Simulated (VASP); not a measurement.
Input:

```xyz
3
Lattice="0.0000 3.2385 3.2385 3.2385 0.0000 3.2385 3.2385 3.2385 0.0000" Properties=species:S:1:pos:R:3 pbc="T T T"
Mg     1.6193     1.6193     1.6193
Mg     4.8578     4.8578     4.8578
Si     0.0000     0.0000     0.0000
```

Method: PBE GGA, VASP's PBE PAW potentials (set 64) (plane waves; VASP 6.6.1). Run with 400 eV cut-off, 5×5×5 Monkhorst-Pack mesh, Gaussian smearing of 0.050 eV, potentials Mg Si.

Problem. Give the stress tensor in GPa (positive for a compressed cell).

Solution. 
```
-2.72   0.00   0.00
 0.00  -2.72   0.00
 0.00   0.00  -2.72
```
The pressure is its mean diagonal, -2.72 GPa.

The compound is Mg2Si in the antifluorite structure. The cell was not relaxed at this level. The run is one of a series of settings (KPOINTS 5×5×5 Monkhorst-Pack mesh against the base run), some of them coarse on purpose.
